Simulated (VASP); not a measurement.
Calculation: LDA (Ceperley-Alder, Perdew-Zunger), VASP's LDA PAW potentials (set 64) (plane waves; VASP).

A VASP calculation is set up with these files.

**POSCAR**
```
Fe
1.0
  4.0489500000   0.0000000000   0.0000000000
  2.0244750000   3.5064940000   0.0000000000
  0.0000000000   0.0000000000  19.4384000000
Fe
10
direct
  0.7500000000   0.7500000000   0.3511860000
  0.4166670000   0.4166670000   0.3086670000
  0.4166670000   0.4166670000   0.4362240000
  0.0833330000   0.0833330000   0.3937050000
  0.0833330000   0.0833330000   0.5212620000
  0.7500000000   0.7500000000   0.4787430000
  0.7500000000   0.7500000000   0.6062950000
  0.4166670000   0.4166670000   0.5637810000
  0.4166670000   0.4166670000   0.6913330000
  0.0833330000   0.0833330000   0.6488140000
```

KPOINTS:
```
kpoints
0
gamma
 5 5 1
```

### INCAR
```
LORBIT=11
SYSTEM=Fe
NELM=100
PREC=Accurate
LREAL=F
NBANDS=40
ISIF=2   ! forces and stress, cell fixed
ALGO=Normal   ! blocked Davidson
SIGMA=0.2
EDIFF=1E-6   ! SCF stop (eV)
LCHARG=F
LMAXMIX=4   ! l cut-off of mixed one-centre charges
LWAVE=F
ENCUT=300   ! plane-wave cut-off (eV)
ISPIN=2
ISMEAR=0   ! Gaussian
LASPH=T   ! aspherical one-centre terms
```

POTCAR, in this order: Fe (LDA.64 set). Program: vasp_std. The INCAR's line for the spin-polarised start is left out here.

Output of the run:

File OSZICAR:
```
       N       E                     dE             d eps       ncg     rms          rms(c)
DAV:   1     0.574346273476E+03    0.57435E+03   -0.17469E+04   800   0.982E+02
DAV:   2     0.155751505897E+02   -0.55877E+03   -0.55877E+03   816   0.442E+02
DAV:   3    -0.560239753542E+02   -0.71599E+02   -0.71599E+02  1416   0.147E+02
DAV:   4    -0.663844929120E+02   -0.10361E+02   -0.10361E+02  1304   0.567E+01
DAV:   5    -0.682257732958E+02   -0.18413E+01   -0.18413E+01  1368   0.165E+01    0.768E+01
DAV:   6    -0.104809705169E+03   -0.36584E+02   -0.17217E+03  1576   0.389E+02    0.240E+02
DAV:   7    -0.614803894467E+02    0.43329E+02   -0.57362E+02  1264   0.182E+02    0.783E+01
DAV:   8    -0.792636115027E+02   -0.17783E+02   -0.14993E+03  1600   0.298E+02    0.181E+02
DAV:   9    -0.819413079421E+02   -0.26777E+01   -0.35505E+02  1040   0.162E+02    0.878E+01
DAV:  10    -0.540976879301E+02    0.27844E+02   -0.83034E+02  1600   0.188E+02    0.751E+01
DAV:  11    -0.397543609968E+02    0.14343E+02   -0.47252E+02  1560   0.153E+02    0.483E+01
DAV:  12    -0.506609279170E+02   -0.10907E+02   -0.24844E+02  1536   0.123E+02    0.437E+01
DAV:  13    -0.551278554635E+02   -0.44669E+01   -0.17156E+02  1536   0.111E+02    0.365E+01
DAV:  14    -0.670709336410E+02   -0.11943E+02   -0.10495E+02  1528   0.795E+01    0.271E+01
DAV:  15    -0.838429280353E+02   -0.16772E+02   -0.17416E+02  1544   0.100E+02    0.525E+01
DAV:  16    -0.750178176200E+02    0.88251E+01   -0.95058E+01  1552   0.809E+01    0.229E+01
DAV:  17    -0.812154597651E+02   -0.61976E+01   -0.55714E+01  1568   0.428E+01    0.269E+01
DAV:  18    -0.806784970275E+02    0.53696E+00   -0.26946E+01  1512   0.442E+01    0.138E+01
DAV:  19    -0.811630580903E+02   -0.48456E+00   -0.13966E+01  1512   0.251E+01    0.111E+01
DAV:  20    -0.823765883868E+02   -0.12135E+01   -0.83804E+00  1464   0.154E+01    0.157E+01
DAV:  21    -0.824525948642E+02   -0.76006E-01   -0.36325E+00  1496   0.116E+01    0.141E+01
DAV:  22    -0.820335332677E+02    0.41906E+00   -0.29919E+00  1584   0.140E+01    0.839E+00
DAV:  23    -0.821469677729E+02   -0.11343E+00   -0.13650E+00  1488   0.672E+00    0.610E+00
DAV:  24    -0.823239525487E+02   -0.17698E+00   -0.68827E-01  1416   0.676E+00    0.753E+00
DAV:  25    -0.824214309593E+02   -0.97478E-01   -0.93553E-01  1560   0.667E+00    0.650E+00
DAV:  26    -0.824882049306E+02   -0.66774E-01   -0.38351E-01  1496   0.272E+00    0.683E+00
DAV:  27    -0.825488021091E+02   -0.60597E-01   -0.41894E-01  1560   0.479E+00    0.829E+00
DAV:  28    -0.826269286895E+02   -0.78127E-01   -0.54720E-01  1512   0.480E+00    0.723E+00
DAV:  29    -0.826085537261E+02    0.18375E-01   -0.11086E-01  1504   0.181E+00    0.768E+00
DAV:  30    -0.831354203704E+02   -0.52687E+00   -0.62531E+00  1576   0.202E+01    0.496E+00
DAV:  31    -0.832774810513E+02   -0.14206E+00   -0.12874E+00  1440   0.663E+00    0.462E+00
DAV:  32    -0.834010759618E+02   -0.12359E+00   -0.56643E-01  1512   0.505E+00    0.409E+00
DAV:  33    -0.834543240221E+02   -0.53248E-01   -0.10760E+00  1536   0.954E+00    0.361E+00
DAV:  34    -0.834732325608E+02   -0.18909E-01   -0.18199E-01  1232   0.266E+00    0.371E+00
DAV:  35    -0.834816716484E+02   -0.84391E-02   -0.13592E-01  1576   0.243E+00    0.378E+00
DAV:  36    -0.835066971659E+02   -0.25026E-01   -0.38866E-01  1560   0.652E+00    0.363E+00
DAV:  37    -0.835073066585E+02   -0.60949E-03   -0.14959E-01  1496   0.368E+00    0.303E+00
DAV:  38    -0.835090136368E+02   -0.17070E-02   -0.13547E-01  1528   0.366E+00    0.269E+00
DAV:  39    -0.835079093073E+02    0.11043E-02   -0.37002E-02  1416   0.160E+00    0.242E+00
DAV:  40    -0.835023260180E+02    0.55833E-02   -0.45041E-02  1472   0.160E+00    0.193E+00
DAV:  41    -0.835019744820E+02    0.35154E-03   -0.34414E-02  1400   0.150E+00    0.148E+00
DAV:  42    -0.835071360828E+02   -0.51616E-02   -0.45868E-02  1544   0.186E+00    0.147E+00
DAV:  43    -0.835076537201E+02   -0.51764E-03   -0.12026E-02  1520   0.107E+00    0.128E+00
DAV:  44    -0.835065978704E+02    0.10558E-02   -0.52239E-03  1432   0.492E-01    0.114E+00
DAV:  45    -0.835086396803E+02   -0.20418E-02   -0.16847E-02  1504   0.124E+00    0.105E+00
DAV:  46    -0.835082632831E+02    0.37640E-03   -0.22282E-03  1464   0.370E-01    0.992E-01
DAV:  47    -0.835078072743E+02    0.45601E-03   -0.97779E-04  1536   0.208E-01    0.904E-01
DAV:  48    -0.835073423635E+02    0.46491E-03   -0.12587E-03  1496   0.266E-01    0.827E-01
DAV:  49    -0.835072540834E+02    0.88280E-04   -0.53925E-04  1360   0.213E-01    0.776E-01
DAV:  50    -0.835069849863E+02    0.26910E-03   -0.70101E-04  1552   0.207E-01    0.650E-01
DAV:  51    -0.835065284115E+02    0.45657E-03   -0.11431E-02  1592   0.912E-01    0.217E-01
DAV:  52    -0.835066757152E+02   -0.14730E-03   -0.12700E-03  1176   0.319E-01    0.192E-01
DAV:  53    -0.835066768374E+02   -0.11222E-05   -0.70950E-04  1520   0.228E-01    0.169E-01
DAV:  54    -0.835066874661E+02   -0.10629E-04   -0.40062E-04  1576   0.154E-01    0.134E-01
DAV:  55    -0.835067424864E+02   -0.55020E-04   -0.22574E-04  1536   0.114E-01    0.135E-01
DAV:  56    -0.835066783853E+02    0.64101E-04   -0.24962E-04  1568   0.129E-01    0.839E-02
DAV:  57    -0.835066979943E+02   -0.19609E-04   -0.32287E-04  1480   0.141E-01    0.544E-02
DAV:  58    -0.835067169194E+02   -0.18925E-04   -0.11242E-04  1448   0.777E-02    0.273E-02
DAV:  59    -0.835067342738E+02   -0.17354E-04   -0.46524E-05  1416   0.525E-02    0.163E-02
DAV:  60    -0.835067423965E+02   -0.81227E-05   -0.15508E-05   592   0.199E-02    0.160E-02
DAV:  61    -0.835067460311E+02   -0.36346E-05   -0.21810E-05   952   0.326E-02    0.174E-02
DAV:  62    -0.835067484229E+02   -0.23919E-05   -0.96544E-06   592   0.141E-02    0.153E-02
DAV:  63    -0.835067496306E+02   -0.12077E-05   -0.59340E-06   480   0.966E-03    0.137E-02
DAV:  64    -0.835067504583E+02   -0.82768E-06   -0.63927E-06   496   0.112E-02
   1 F= -.83506750E+02 E0= -.83506750E+02  d E =-.364172E-10  mag=     0.0000
```

### OUTCAR
```
------------------------ aborting loop because EDIFF is reached ----------------------------------------
  FORCE on cell =-STRESS in cart. coord.  units (eV):
  Direction    XX          YY          ZZ          XY          YZ          ZX
  --------------------------------------------------------------------------------------
  Total      -22.2958133    -22.2958189    -17.3989866      0.0000000      0.0000000     -0.0000000
  in kB     -129.4368315   -129.4368641   -101.0086364      0.0000000      0.0000000     -0.0000000
  external PRESSURE =    -119.9607773 kB  Pullay stress =       0.0000000 kB
  volume of cell :      275.98
      direct lattice vectors                 reciprocal lattice vectors
     4.048950000  0.000000000  0.000000000     0.246977611 -0.142592573  0.000000000
     2.024475000  3.506494000  0.000000000     0.000000000  0.285185145  0.000000000
     0.000000000  0.000000000 19.438400000     0.000000000  0.000000000  0.051444563
 POSITION                                       TOTAL-FORCE (eV/Angst)
 -----------------------------------------------------------------------------------
      4.55507      2.62987      6.82649        -0.000000     -0.000000      1.161348
      2.53060      1.46104      5.99999        -0.000000      0.000000      1.348950
      2.53060      1.46104      8.47950        -0.000000      0.000000      0.043669
      0.50612      0.29221      7.65300        -0.000000      0.000000      0.041326
      0.50612      0.29221     10.13250         0.000000     -0.000000     -0.294421
      4.55507      2.62987      9.30600        -0.000000      0.000000      0.294421
      4.55507      2.62987     11.78540        -0.000000      0.000000     -0.041326
      2.53060      1.46104     10.95900         0.000000     -0.000000     -0.043669
      2.53060      1.46104     13.43841         0.000000     -0.000000     -1.348950
      0.50612      0.29221     12.61191         0.000000      0.000000     -1.161348
 -----------------------------------------------------------------------------------
    total drift:                               -0.000878     -0.000507     -0.057557
  FREE ENERGIE OF THE ION-ELECTRON SYSTEM (eV)
  ---------------------------------------------------
  free  energy   TOTEN  =       -83.5067504583 eV

  energy  without entropy=      -83.5067504583  energy(sigma->0) =      -83.50675046

 total charge

# of ion       s       p       d       tot
------------------------------------------
    1        0.485   0.426   6.192   7.103
    2        0.445   0.257   6.154   6.856
    3        0.476   0.497   6.241   7.214
    4        0.464   0.458   6.237   7.160
    5        0.473   0.499   6.224   7.196
    6        0.473   0.499   6.224   7.196
    7        0.464   0.458   6.237   7.160
    8        0.476   0.497   6.241   7.214
    9        0.445   0.257   6.154   6.856
   10        0.485   0.426   6.192   7.103
--------------------------------------------------
tot          4.685   4.273  62.097  71.055

 magnetization (x)

# of ion       s       p       d       tot
------------------------------------------
    1       -0.011  -0.015  -2.256  -2.282
    2       -0.030  -0.018  -2.799  -2.847
    3       -0.002  -0.005   1.795   1.788
    4        0.007   0.006   1.352   1.365
    5        0.001  -0.008   2.078   2.070
    6        0.001  -0.008   2.078   2.070
    7        0.007   0.006   1.352   1.365
    8       -0.002  -0.005   1.795   1.788
    9       -0.030  -0.018  -2.799  -2.847
   10       -0.011  -0.015  -2.256  -2.282
--------------------------------------------------
tot         -0.069  -0.081   0.339   0.189
```
(Selected blocks of OUTCAR.)

### OUTCAR
```
 val. band max:        0.0058469658   @ k =   0.0000   0.0000   0.0000

 cond. band min:        undefined     @ k =           undefined


 Fermi energy:         0.8850949327

 spin component 1

 k-point     1 :       0.0000    0.0000    0.0000
  band No.  band energies     occupation
      1      -8.0022      1.00000
      2      -6.5902      1.00000
      3      -4.8222      1.00000
      4      -4.4023      1.00000
      5      -4.4023      1.00000
      6      -3.5203      1.00000
      7      -3.5203      1.00000
      8      -3.4931      1.00000
      9      -3.3576      1.00000
     10      -3.1954      1.00000
     11      -3.1954      1.00000
     12      -3.1896      1.00000
     13      -3.1896      1.00000
     14      -3.0547      1.00000
     15      -2.8643      1.00000
     16      -2.8643      1.00000
     17      -2.6173      1.00000
     18      -2.6173      1.00000
     19      -2.4111      1.00000
     20      -2.0816      1.00000
     21      -2.0816      1.00000
     22      -1.9989      1.00000
     23      -1.9989      1.00000
     24      -1.8635      1.00000
     25      -1.8085      1.00000
     26      -1.1903      1.00000
     27      -1.1902      1.00000
     28      -1.0245      1.00000
     29      -1.0245      1.00000
     30      -0.8673      1.00000
     31      -0.8673      1.00000
     32      -0.7749      1.00000
     33      -0.7749      1.00000
     34      -0.6104      1.00000
     35      -0.6104      1.00000
     36      -0.4666      1.00000
     37      -0.4613      1.00000
     38      -0.3799      1.00000
     39      -0.3799      1.00000
     40       0.0058      1.00000

 k-point     2 :       0.2000   -0.0000    0.0000
  band No.  band energies     occupation
      1      -7.4824      1.00000
      2      -6.1414      1.00000
      3      -4.6380      1.00000
      4      -4.2824      1.00000
      5      -4.1729      1.00000
      6      -3.8822      1.00000
...
```

At this cut-off the stress carries a Pulay error, which pulls relaxed volumes low. The cell holds a wide vacuum, so values per volume refer to the whole cell. The run has a spin-polarised start.

The cell is an unrelaxed slab cut from bcc iron, with vacuum. Other spin orders were not tried in this run. VASP warned that the highest band is occupied, so more bands are needed. With NBANDS=40 the electrons fill every band in both spin channels, which forces the total moment to zero. The antiparallel site moments, and the energy, forces and stress that go with them, are therefore artefacts of too few bands and don't describe iron's ground state.
